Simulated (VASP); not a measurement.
**1 units of PbZrO3 (001), ZrO2 faces on Al(100) in VASP**

Wanted: how 1 units of PbZrO3 (001), ZrO2 faces on Al(100) relaxes, and what it costs to take an electron out.

Main program and level: VASP 6.6.1; PBEsol with D3(BJ); plane waves and PAW (Al, Zr_sv, O, Pb).

This is a report of a sequence of runs, with most program output left out.

### Step 1. The structure

The cell holds 16 atoms: 8 Al, 2 Zr, 5 O and 1 Pb. Its edges and angles: a = 4.160 Å, b = 4.160 Å, c = 31.214 Å, α = 90.0°, β = 90.0°, γ = 90.0°. Vacuum lies along c.

### Step 2. Surface relaxation

All atoms relax at the fixed cell.

Contents of INCAR:

```
SYSTEM = Zr2Al8PbO5
PREC = Normal
ENCUT = 400
EDIFF = 1E-05
NELM = 120
ISMEAR = -1
SIGMA = 0.1
LREAL = Auto
ALGO = Fast
GGA = PS
IVDW = 12
NBANDS = 57
LORBIT = 11
LWAVE = .FALSE.
LCHARG = .FALSE.
KPAR = 4
IBRION = 2
NSW = 40
ISIF = 2
EDIFFG = -0.03
POTIM = 0.4
MAXMIX = 40
IDIPOL = 3
LDIPOL = .TRUE.
DIPOL = 0.5 0.5 0.514
```

Contents of POSCAR:

```
Zr2Al8PbO5
1.0
    4.1600000000      0.0000000000      0.0000000000
    0.0000000000      4.1600000000      0.0000000000
    0.0000000000      0.0000000000     31.2141469282
Al Zr O Pb
8 2 5 1
Direct
    0.0000000000      0.5000000000      0.2883308014
    0.5000000000      0.0000000000      0.2883308014
    0.0000000000      0.0000000000      0.3518292203
    0.5000000000      0.5000000000      0.3518292203
    0.0000000000      0.5000000000      0.4153276392
    0.5000000000      0.0000000000      0.4153276392
    0.0000000000      0.0000000000      0.4788260580
    0.5000000000      0.5000000000      0.4788260580
    0.0000000000      0.0000000000      0.5783962948
    0.0000000000      0.0000000000      0.7116691986
    0.5000000000      0.0000000000      0.5783962948
    0.0000000000      0.5000000000      0.5783962948
    0.0000000000      0.0000000000      0.6450327467
    0.5000000000      0.0000000000      0.7116691986
    0.0000000000      0.5000000000      0.7116691986
    0.5000000000      0.5000000000      0.6450327467
```

Contents of KPOINTS:

```
Automatic mesh
0
Gamma
8 8 1
0 0 0
```

The projector-augmented-wave data sets are Al, Zr_sv, O and Pb (PBE family, release 64).

Started as:

```bash
mpirun -np 4 vasp_std
```

Run time: 29 min. Hardware: 4 MPI ranks of Intel Xeon Platinum 8488C (Sapphire Rapids), shared host; peak memory 1.8 GiB.

The steps of the relaxation (22 of 40):

| step | energy less that of the first step (eV) | largest force (eV/Å) |
| --- | --- | --- |
| 1 | 0.0000 | 2.1053 |
| 3 | -0.1668 | 0.6788 |
| 5 | -0.1929 | 0.5349 |
| 7 | -0.2688 | 0.2565 |
| 8 | -0.2609 | 0.2590 |
| 10 | -0.2880 | 0.2339 |
| 12 | -0.2888 | 0.4235 |
| 14 | -0.2942 | 0.2120 |
| 16 | -0.2990 | 0.2703 |
| 18 | -0.3024 | 0.2450 |
| 20 | -0.3185 | 0.1863 |
| 21 | -0.3321 | 0.3020 |
| 23 | -0.3405 | 0.4177 |
| 25 | -0.3594 | 0.3572 |
| 27 | -0.3658 | 0.3801 |
| 29 | -0.3704 | 0.2136 |
| 31 | -0.3738 | 0.2136 |
| 33 | -0.3810 | 0.0926 |
| 34 | -0.3812 | 0.1015 |
| 36 | -0.3828 | 0.1596 |
| 38 | -0.3846 | 0.1845 |
| 40 | -0.3862 | 0.0753 |

The atoms that moved most (Å):

| atom | dx | dy | dz | length |
| --- | --- | --- | --- | --- |
| Al8 | 0.000 | 0.000 | 0.574 | 0.574 |
| Zr10 | 0.000 | 0.000 | -0.330 | 0.330 |
| O14 | 0.000 | 0.000 | -0.298 | 0.298 |
| O15 | 0.000 | 0.000 | -0.298 | 0.298 |
| Al4 | 0.000 | 0.000 | 0.196 | 0.196 |
| O13 | 0.000 | 0.000 | -0.188 | 0.188 |
| Al2 | 0.000 | 0.000 | 0.160 | 0.160 |
| Al1 | 0.000 | 0.000 | 0.160 | 0.160 |

Final coordinates:

```cif
data_structure
_symmetry_space_group_name_H-M 'P 1'
_symmetry_Int_Tables_number 1
_cell_length_a 4.1600
_cell_length_b 4.1600
_cell_length_c 31.2142
_cell_angle_alpha 90.000
_cell_angle_beta 90.000
_cell_angle_gamma 90.000
_cell_volume 540.18
loop_
_atom_site_label
_atom_site_type_symbol
_atom_site_fract_x
_atom_site_fract_y
_atom_site_fract_z
_atom_site_occupancy
Al1 Al 0.00000 0.50000 0.29345 1
Al2 Al 0.50000 0.00000 0.29345 1
Al3 Al 0.00000 0.00000 0.35670 1
Al4 Al 0.50000 0.50000 0.35809 1
Al5 Al 0.00000 0.50000 0.42029 1
Al6 Al 0.50000 0.00000 0.42029 1
Al7 Al 0.00000 0.00000 0.47733 1
Al8 Al 0.50000 0.50000 0.49721 1
Zr9 Zr 0.00000 0.00000 0.57467 1
Zr10 Zr 0.00000 0.00000 0.70109 1
O11 O 0.50000 0.00000 0.57579 1
O12 O 0.00000 0.50000 0.57579 1
O13 O 0.00000 0.00000 0.63901 1
O14 O 0.50000 0.00000 0.70211 1
O15 O 0.00000 0.50000 0.70211 1
Pb16 Pb 0.50000 0.50000 0.64152 1
```

The run used up its steps with a largest force of 0.08 eV/Å at its last finished step, so it is continued.

### Step 3. Going on with the relaxation

The relaxation goes on from its last finished geometry.

INCAR: that of step 2 with these lines changed.

```diff
@@ -16,3 +16,3 @@
 KPAR = 4
-IBRION = 2
+IBRION = 1
 NSW = 40
@@ -20,3 +20,3 @@
 EDIFFG = -0.03
-POTIM = 0.4
+POTIM = 0.3
 MAXMIX = 40
```

Contents of POSCAR:

```
Zr2Al8PbO5
1.0
    4.1600000000      0.0000000000      0.0000000000
    0.0000000000      4.1600000000      0.0000000000
    0.0000000000      0.0000000000     31.2141469282
Al Zr O Pb
8 2 5 1
Direct
    0.0000000000      0.5000000000      0.2934522645
    0.5000000000      0.0000000000      0.2934522645
    0.0000000000      0.0000000000      0.3566973268
    0.5000000000      0.5000000000      0.3580925185
    0.0000000000      0.5000000000      0.4202900489
    0.5000000000      0.0000000000      0.4202900489
    0.0000000000      0.0000000000      0.4773280724
    0.5000000000      0.5000000000      0.4972068191
    0.0000000000      0.0000000000      0.5746664298
    0.0000000000      0.0000000000      0.7010888764
    0.5000000000      0.0000000000      0.5757856120
    0.0000000000      0.5000000000      0.5757856120
    0.0000000000      0.0000000000      0.6390088726
    0.5000000000      0.0000000000      0.7021135249
    0.0000000000      0.5000000000      0.7021135249
    0.5000000000      0.5000000000      0.6415175953
```

KPOINTS is that of step 2.

Started as:

```bash
mpirun -np 4 vasp_std
```

Elapsed: 5.3 min, on 4 MPI ranks; peak memory 1.7 GiB.

The PAW data sets were made with PBE, which is usual practice but a small mismatch for other functionals. The data set Pb keeps the semicore shell frozen, which is cheaper and a little less accurate. The run keeps the 8 symmetry operations of its start, so it cannot find a distortion of lower symmetry.

The steps of the relaxation:

| step | energy less that of the first step (eV) | largest force (eV/Å) |
| --- | --- | --- |
| 1 | 0.0000 | 0.0747 |
| 2 | -0.0003 | 0.0609 |
| 3 | -0.0004 | 0.0493 |
| 4 | -0.0008 | 0.0332 |
| 5 | -0.0008 | 0.0315 |
| 6 | -0.0009 | 0.0259 |

Final coordinates:

```xyz
16
Lattice="4.1600 0.0000 0.0000 0.0000 4.1600 0.0000 0.0000 0.0000 31.2141" Properties=species:S:1:pos:R:3
Al    0.0000    2.0800    9.1618
Al    2.0800    0.0000    9.1618
Al    0.0000    0.0000   11.1354
Al    2.0800    2.0800   11.1796
Al    0.0000    2.0800   13.1208
Al    2.0800    0.0000   13.1208
Al    0.0000    0.0000   14.9072
Al    2.0800    2.0800   15.5187
Zr    0.0000    0.0000   17.9363
Zr    0.0000    0.0000   21.8795
O     2.0800    0.0000   17.9706
O     0.0000    2.0800   17.9706
O     0.0000    0.0000   19.9426
O     2.0800    0.0000   21.9139
O     0.0000    2.0800   21.9139
Pb    2.0800    2.0800   20.0243
```

This step gave:

- electronic cycles: 61
- electrons: 82
- free energy (TOTEN): -102.3759 eV
- energy at zero smearing: -102.3180 eV
- Fermi energy: 1.043 eV
- metallic: yes
- dipole moment: 0, 0, -0.09693 e·Å

The run ended after 6 ionic steps, 0.001 eV below its first step, once the forces on the free atoms met EDIFFG = -0.03.

VASP counts the dipole in electrons times Å, so a positive number points the physical dipole along −c.

### Step 4. Potential and states of the slab

A static run writes the electrostatic potential without exchange and correlation (LVHAR), which is flat in the vacuum and gives the level to count from. The dipole correction cancels the field that unlike faces would set up across the vacuum.

Contents of INCAR:

```
SYSTEM = Zr2Al8PbO5
PREC = Normal
ENCUT = 400
EDIFF = 1E-06
NELM = 120
ISMEAR = -1
SIGMA = 0.1
LREAL = Auto
ALGO = Fast
GGA = PS
IVDW = 12
NBANDS = 77
LORBIT = 11
LWAVE = .FALSE.
LCHARG = .TRUE.
IDIPOL = 3
LDIPOL = .TRUE.
DIPOL = 0.5 0.5 0.514
LVHAR = .TRUE.
LVACPOTAV = .TRUE.
LELF = .TRUE.
NEDOS = 1500
```

Contents of POSCAR:

```
Zr2Al8PbO5
1.0
    4.1600000000      0.0000000000      0.0000000000
    0.0000000000      4.1600000000      0.0000000000
    0.0000000000      0.0000000000     31.2141469282
Al Zr O Pb
8 2 5 1
Direct
    0.0000000000      0.5000000000      0.2935150335
    0.5000000000      0.0000000000      0.2935150335
    0.0000000000      0.0000000000      0.3567412274
    0.5000000000      0.5000000000      0.3581571872
    0.0000000000      0.5000000000      0.4203471494
    0.5000000000      0.0000000000      0.4203471494
    0.0000000000      0.0000000000      0.4775793883
    0.5000000000      0.5000000000      0.4971691575
    0.0000000000      0.0000000000      0.5746216156
    0.0000000000      0.0000000000      0.7009495119
    0.5000000000      0.0000000000      0.5757202468
    0.0000000000      0.5000000000      0.5757202468
    0.0000000000      0.0000000000      0.6388954790
    0.5000000000      0.0000000000      0.7020489248
    0.0000000000      0.5000000000      0.7020489248
    0.5000000000      0.5000000000      0.6415131356
```

KPOINTS is that of step 3.

Started as:

```bash
mpirun -np 4 vasp_std
```

Elapsed: 4.2 min, on 4 MPI ranks; peak memory 0.84 GiB.

This step gave:

| Item | Value |
| --- | --- |
| electronic cycles | 33 |
| Fermi energy | 1.046 eV |
| DOS at the Fermi level | 3.438 states/eV/cell |
| dipole moment | 0, 0, -0.09776 e·Å |
| vacuum levels | 4.456, 5.478 eV |
| work functions of the upper and lower face | 3.409, 4.432 eV |

The density of states has structure finer than the step of the table below, so its rows give means over 1 eV, whole bins alone (the curve runs from -12.0 to 7.96 eV). Peaks (eV: height): total -5.2: 11.0, -2.3: 13.7, 4.3: 14.0, 6.6: 11.4; Al p 4.6: 0.895, 5.6: 1.14, 6.6: 0.991, 7.9: 0.908; Zr d -5.2: 1.85, 4.3: 3.43, 6.6: 1.48; O p -5.2: 4.49, -2.3: 6.45, 3.6: 1.27; Pb s -8.5: 2.50.

Density of states against energy, zero at the Fermi level; means over each step; values in states/eV/cell:

| energy (eV) | total | Al p | Zr d | O p | Pb s | Pb p |
| --- | --- | --- | --- | --- | --- | --- |
| -11 | 0.0136 | 5.7e-5 | 0 | 0 | 0 | 0 |
| -10 | 0.617 | 0.00948 | 6.9e-5 | 0 | 6.5e-5 | 0 |
| -9 | 1.89 | 0.0303 | 0.0194 | 0.0821 | 0.616 | 0.00104 |
| -8 | 2.63 | 0.0682 | 0.0189 | 0.0868 | 0.754 | 0.00107 |
| -7 | 1.77 | 0.106 | 0.00311 | 0.00570 | 0.00148 | 2.1e-4 |
| -6 | 3.36 | 0.158 | 0.174 | 0.495 | 0.00573 | 0.0831 |
| -5 | 9.36 | 0.186 | 1.25 | 3.64 | 0.0301 | 0.215 |
| -4 | 8.88 | 0.299 | 0.597 | 3.00 | 0.0848 | 0.164 |
| -3 | 10.2 | 0.305 | 0.450 | 4.33 | 0.176 | 0.115 |
| -2 | 10.8 | 0.455 | 0.135 | 4.83 | 0.120 | 0.0490 |
| -1 | 4.47 | 0.511 | 0.0305 | 0.626 | 0.0148 | 0.00962 |
| 0 | 3.88 | 0.527 | 0.0350 | 0.0949 | 0.00115 | 0.00922 |
| 1 | 4.31 | 0.606 | 0.132 | 0.0713 | 6.2e-4 | 0.0187 |
| 2 | 7.37 | 0.610 | 1.27 | 0.227 | 0.00754 | 0.530 |
| 3 | 10.6 | 0.668 | 2.36 | 0.760 | 0.00414 | 0.969 |
| 4 | 13.2 | 0.832 | 2.89 | 1.17 | 0.00286 | 1.50 |
| 5 | 10.3 | 0.853 | 1.93 | 0.675 | 5.9e-4 | 0.455 |
| 6 | 9.15 | 0.892 | 0.930 | 0.134 | 0.00121 | 0.0337 |
| 7 | 10.3 | 0.867 | 1.25 | 0.185 | 0.00184 | 0.0321 |

The planar average of the electrostatic potential oscillates, so the rows of the table below give means over windows of 2.1 Å about each position, cut where the curve ends. Its maxima inside the range that stand out by 2 % of the span (Å: eV): 1.3: 4.43, 10.1: -1.95, 12.1: -2.16, 14.1: -1.90, 16.8: 1.56, 18.9: -0.670, 20.9: -2.72. Its minima: 9.2: -14.2, 11.1: -14.3, 13.2: -14.3, 15.2: -10.7, 17.9: -13.9, 20.0: -8.62, 21.9: -14.0.

Zero at the Fermi level. Table of planar average of the electrostatic potential by height; means over each step:

| height (Å) | planar average of the electrostatic potential (eV) |
| --- | --- |
| 1.05 | 4.24 |
| 3.15 | 4.43 |
| 5.25 | 4.42 |
| 7.35 | 3.16 |
| 9.45 | -7.11 |
| 11.55 | -7.52 |
| 13.65 | -7.46 |
| 15.75 | -5.01 |
| 17.85 | -6.40 |
| 19.95 | -4.89 |
| 22.05 | -6.45 |
| 24.15 | 3.25 |
| 26.25 | 3.41 |
| 28.35 | 3.41 |
| 30.45 | 3.41 |

Density of states in the PAW spheres, an atom over height of the layer and energy from the Fermi level.

Values in states/eV, 22 rows by 11 columns, each cell a mean:
```
0.12 0.14 0.13 0.14 0.12 0.12 0.05 0.03 0.01 0.01 0.00
0.11 0.09 0.07 0.09 0.12 0.12 0.04 0.04 0.01 0.01 0.00
0.12 0.09 0.09 0.09 0.12 0.14 0.04 0.06 0.02 0.01 0.00
0.12 0.12 0.11 0.11 0.14 0.11 0.04 0.10 0.03 0.02 0.01
0.11 0.09 0.10 0.10 0.10 0.11 0.02 0.23 0.03 0.03 0.09
0.11 0.08 0.08 0.08 0.12 0.11 0.05 0.63 0.08 0.12 0.35
0.12 0.09 0.10 0.10 0.13 0.11 0.13 1.15 0.42 0.23 0.75
0.12 0.11 0.11 0.11 0.12 0.11 0.18 1.15 0.97 0.18 0.97
0.09 0.09 0.08 0.08 0.09 0.07 0.27 1.02 0.49 0.23 0.91
0.08 0.07 0.07 0.07 0.08 0.08 0.31 0.86 0.35 0.41 0.79
0.10 0.10 0.11 0.10 0.09 0.09 0.38 0.82 0.27 0.33 0.66
0.10 0.11 0.09 0.10 0.09 0.09 0.44 0.77 0.40 0.26 0.66
0.09 0.08 0.08 0.08 0.10 0.11 0.30 0.42 0.80 0.28 0.35
0.07 0.06 0.06 0.06 0.07 0.06 0.59 0.56 1.16 0.27 0.50
0.07 0.07 0.08 0.08 0.07 0.07 0.93 0.57 1.96 0.26 0.68
0.09 0.08 0.08 0.09 0.09 0.10 0.54 0.29 1.31 0.23 0.44
0.07 0.07 0.07 0.07 0.07 0.08 0.10 0.07 0.34 0.13 0.09
0.07 0.06 0.06 0.06 0.08 0.07 0.02 0.01 0.05 0.02 0.01
0.07 0.07 0.07 0.07 0.08 0.07 0.01 0.00 0.01 0.00 0.00
0.05 0.08 0.08 0.07 0.06 0.03 0.00 0.00 0.00 0.00 0.00
0.04 0.04 0.04 0.04 0.05 0.02 0.00 0.00 0.00 0.00 0.00
0.04 0.06 0.07 0.06 0.05 0.02 0.00 0.00 0.01 0.11 0.00
```
Columns: height of the layer (Å) from 9.2 to 21.9 (not evenly spaced); rows upwards: energy from the Fermi level (eV) from -7.9 to 0.5.

ELF in the ca plane at fractional y = 0.000, with atoms of Al and Zr and O within 0.2 Å of it. It is the smooth field of the valence electrons, not physical close to the nuclei.

Values, 6 rows by 16 columns, each cell a mean:
```
0.33 0.50 0.26 0.49 0.36 0.50 0.31 0.73 0.37 0.74 0.45 0.75 0.47 0.74 0.29 0.04
0.62 0.58 0.50 0.57 0.51 0.68 0.53 0.42 0.20 0.45 0.20 0.32 0.21 0.45 0.25 0.18
0.28 0.38 0.30 0.47 0.15 0.49 0.28 0.12 0.49 0.69 0.45 0.04 0.51 0.69 0.62 0.15
0.40 0.45 0.35 0.50 0.26 0.57 0.34 0.16 0.43 0.74 0.38 0.06 0.44 0.74 0.56 0.20
0.58 0.58 0.50 0.58 0.51 0.66 0.54 0.54 0.17 0.43 0.21 0.53 0.22 0.42 0.16 0.14
0.25 0.46 0.15 0.43 0.30 0.42 0.20 0.75 0.45 0.78 0.53 0.69 0.55 0.78 0.39 0.09
```
Columns run along c (16.0 Å, from fractional 0.28 to 0.79 of the cell), rows up along a (4.2 Å). Atoms in or near the plane, at fractional coordinates: Al at (0.29, 0.50), Al at (0.36, 0.00), Al at (0.42, 0.50), Al at (0.48, 0.00), Zr at (0.57, 0.00), Zr at (0.70, 0.00), O at (0.58, 0.50), O at (0.64, 0.00), O at (0.70, 0.50).

Electrostatic potential energy in the ca plane at fractional y = 0.000, with atoms of Al and Zr and O within 0.2 Å of it. With pseudopotentials it is smooth inside the atoms' cores, unlike the true potential.

Ten even steps from '0' (-73 eV) to '9' (5 eV), each cell a mean:
```
99998610279999972016898620136842585201379999
99999865689999986568999853358988997433689999
98899988899888998889999987789999999877899999
75578999998755899999999997799999999878999999
30048999997301589999999973379999999633899999
20038999997200489999999962269999999533799999
52268999998523689999999985589999999756999999
87789999999877899999999998899999999988999999
99999877889999988778999875579999998655799999
99998731489999984237999731147864786312489999
99998500169999961005898520026733374100378999
```
Columns run along c (16.0 Å, from fractional 0.28 to 0.79 of the cell; values clipped at the 3rd and 97th percentile), rows up along a (4.2 Å). Atoms in or near the plane, at fractional coordinates: Al at (0.29, 0.50), Al at (0.36, 0.00), Al at (0.42, 0.50), Al at (0.48, 0.00), Zr at (0.57, 0.00), Zr at (0.70, 0.00), O at (0.58, 0.50), O at (0.64, 0.00), O at (0.70, 0.50).

Valence density in the ca plane at fractional y = 0.000, with atoms of Al and Zr and O within 0.2 Å of it. It is the smooth field of the valence electrons, not physical close to the nuclei.

Ten steps, logarithmic in the rise over the least value, from '0' (0.0 e/Å³) to '9' (7.3 e/Å³), each cell a mean:
```
11122211222222222112222589975689856898741000
12222222222222232222222367753456544677520000
22222222222222332222211245532233323455320000
22222222222222222221111356653111123566421000
21122222222211222111111369974110124798631000
10022222222101222111112479974210125899631000
21222222222212222211111368863111124687531000
22222222222222322222111245542222223455320000
22222222222222232222211246643344433565420000
11222221222222222122222478864578755788631000
11122210122222221012323589985699866899741000
```
Columns run along c (16.0 Å, from fractional 0.28 to 0.79 of the cell), rows up along a (4.2 Å). Atoms in or near the plane, at fractional coordinates: Al at (0.29, 0.50), Al at (0.36, 0.00), Al at (0.42, 0.50), Al at (0.48, 0.00), Zr at (0.57, 0.00), Zr at (0.70, 0.00), O at (0.58, 0.50), O at (0.64, 0.00), O at (0.70, 0.50).

The map of layer states is cut here 0.5 eV above the Fermi level, so it leaves out the states above that.

The vacuum level lies 3.41 eV above the Fermi level at the upper face; the two faces differ by 1.02 eV, the step that the slab's dipole of -0.098 e·Å makes.

VASP counts the dipole in electrons times Å, so a positive number points the physical dipole along −c.

The program found no field-free point at its default tolerance, and its printed vacuum level lies off the flat part of the planar average, by -0.01 eV at the upper face; the levels here are read from the flat part.

On this mesh the fine structure of the density of states is sampling noise, and high empty states may be cut by the number of bands.

### Step 5. The slab in a field, field -0.1

A field across the slab, with the atoms held, gives the electronic response: the dipole changes linearly with the field, and the energy has a linear term from the slab's own dipole and a quadratic one from its polarisability.

Contents of INCAR:

```
SYSTEM = Zr2Al8PbO5
PREC = Normal
ENCUT = 400
EDIFF = 1E-06
NELM = 120
ISMEAR = -1
SIGMA = 0.1
LREAL = Auto
ALGO = Fast
GGA = PS
IVDW = 12
NBANDS = 57
LORBIT = 11
LWAVE = .FALSE.
LCHARG = .FALSE.
KPAR = 4
IDIPOL = 3
LDIPOL = .TRUE.
DIPOL = 0.5 0.5 0.514
EFIELD = -0.1
LVHAR = .TRUE.
```

POSCAR is that of step 4.

KPOINTS is that of step 4.

Started as:

```bash
mpirun -np 4 vasp_std
```

Elapsed: 3.1 min, on 4 MPI ranks; peak memory 1.5 GiB.

This step gave:

```
electronic cycles       : 31
free energy (TOTEN)     : -102.3926 eV
energy at zero smearing : -102.3347 eV
Fermi energy            : 0.9722 eV
dipole moment           : 0, 0, -0.2380 e·Å
```

The planar average of the electrostatic potential oscillates, so the rows of the table below give means over windows of 2.05 Å about each position, cut where the curve ends. Its maxima inside the range that stand out by 2 % of the span (Å: eV): 6.3: 4.27, 10.1: -1.95, 12.1: -2.16, 14.1: -1.90, 16.8: 1.57, 18.9: -0.624, 20.9: -2.64. Its minima: 0.8: 3.76, 9.2: -14.2, 11.1: -14.3, 13.2: -14.3, 15.2: -10.7, 17.9: -13.9, 20.0: -8.55, 21.9: -14.0.

Zero at the Fermi level. The planar average of the electrostatic potential by height; means over each step:

height (Å), planar average of the electrostatic potential (eV) and a bar from the least value:
```
     1.02        3.9 #############################
     3.07        4.0 #############################
     5.12        4.2 ##############################
     7.17        3.6 ############################
     9.22       -7.0 #
    11.28       -7.4 
    13.32       -7.4 
    15.37       -6.2 ###
    17.42       -5.6 #####
    19.47       -4.8 #######
    21.52       -7.5 
    23.57        2.7 ##########################
    25.62        3.8 #############################
    27.67        4.0 #############################
    29.72        4.2 ##############################
```

(Continued in part 2 of 2.)

[Lines on the potential files, build, host, timing and source positions are cut from VASP's logs without a mark.]

[Logs are printed without paths, hosts, clocks, repeated set-up lines and the standing remarks that a program may print on its own settings, such as how far it seeks lower states.]

[Hosts, paths, dates, database ids (printed as entryN), source tags and the programs' standing remarks are cut or masked in the printed files.]

[Runs that stopped without an error message from VASP are left out.]

[In band tables of VASP the shares of atoms and orbitals are scaled to a sum of 1 inside the atoms' spheres.]
